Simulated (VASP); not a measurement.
Input:

```
CdP2Si
1.0
   -2.72093     2.72093     5.36212
    2.72093    -2.72093     5.36212
    2.72093     2.72093    -5.36212
Cd Si P
2 2 4
Direct
  0.76176   0.26132   0.50765
  0.99195   0.99523   0.98757
  0.23857   0.74545   0.48533
  0.51129   0.49845   0.02000
  0.13343   0.13438   0.50645
  0.62421   0.63297   0.49291
  0.35841   0.86296   0.98857
  0.88038   0.36924   0.01151
```

The numbers are results of PBE GGA, VASP's PBE PAW potentials (set 64) (plane waves; VASP), not measurements. Run with 300 eV cut-off, 3×3×4 Γ-centred mesh, Fermi-Dirac smearing of 0.10 eV, potentials Cd Si P.

At this cut-off the stress carries a Pulay error, which pulls relaxed volumes low.

### Question
Give the stress tensor in GPa (positive for a compressed cell).

### Answer

```
10.80  -1.21  -0.05
-1.21  10.75   0.24
-0.05   0.24   9.28
```
The pressure is its mean diagonal, 10.27 GPa.

The structure was generated: CdSiP2 was put into an ordered model structure, which need not be its known phase. The cell was not relaxed at this level, atoms are displaced from their ideal sites. The k-mesh is coarse (spacing up to 0.43 per Å, 2π included), so the numbers may not be converged in it.
